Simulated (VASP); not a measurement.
```xyz
6
Lattice="3.1842 0.0000 0.0000 -1.5921 2.7576 0.0000 0.0000 0.0000 12.9783" Properties=species:S:1:pos:R:3 pbc="T T T"
W     -0.0001     1.8282     3.2295
W      1.5917     0.9344     9.7414
S      0.0070     1.8416     8.2006
S      1.5978     0.9308     4.7927
S      1.5915     0.9078     1.6737
S     -0.0115     1.8300    11.2969
```

Calculation: PBE GGA, VASP's PBE PAW potentials (set 64) (plane waves; VASP). Numerical set-up: 300 eV cut-off, 6×6×2 Γ-centred mesh, Gaussian smearing of 0.010 eV, potentials W_sv S.

At this cut-off the stress carries a Pulay error, which pulls relaxed volumes low.

Task: Estimate the energy per atom (σ→0), pressure, largest force.

Result: 
The energy per atom (σ→0) is -7.880 eV/atom and the pressure is 18.7 kbar. The largest force is 0.612 eV/Å.

Total energies compare only between runs with the same potentials, cut-off and functional.

The structure comes from a computed database's WS2 entry; how it stands against other phases isn't given here. The cell was not relaxed at this level, atoms are displaced from their ideal sites.
